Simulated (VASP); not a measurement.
All values below come from AM05 GGA, VASP's PBE PAW potentials (set 64) (plane waves; VASP).

VASP input:

**KPOINTS**
```
K-points
0
Gamma
  10 10 10
0 0 0
```

**INCAR**
```
LMAXMIX  =  6   # l cut-off of mixed one-centre charges
ENCUT  =  520
NELM  =  100
EDIFF  =  1E-7
PREC  =  Accurate
LASPH  =  .TRUE.
SIGMA  =  0.1   # width (eV)
LREAL  =  .FALSE.   # projection in real space or not
LWAVE  =  .FALSE.
LCHARG  =  .FALSE.
ALGO  =  Normal   # blocked Davidson
ISIF  =  2
GGA  =  AM   # AM05
ISMEAR  =  1
SYSTEM  =  HgSe
```

File POSCAR:
```
HgSe
4.3608110
  0.0000000000   0.7071068097   0.7071068097
  0.7071068097   0.0000000000   0.7071068097
  0.7071068097   0.7071068097   0.0000000000
Hg Se
1 1
Cart
  0.0000000000   0.0000000000   0.0000000000
  0.3535534048   0.3535534048   0.3535534048
```

POTCAR, in this order: Hg Se (PBE.64 set). Program: vasp_std.

Problem. What will the output report for the number of irreducible k-points (NKPTS), largest plane-wave count, number of space-group operations, FFT grid (NGX, NGY, NGZ)?

Solution. 
| Quantity | Result |
|---|---|
| number of irreducible k-points (NKPTS) | 47 |
| largest plane-wave count | 1596 |
| number of space-group operations | 24 |
| FFT grid (NGX, NGY, NGZ) | 32 × 32 × 32 |

The compound is HgSe in the zinc blende structure. It was relaxed first.
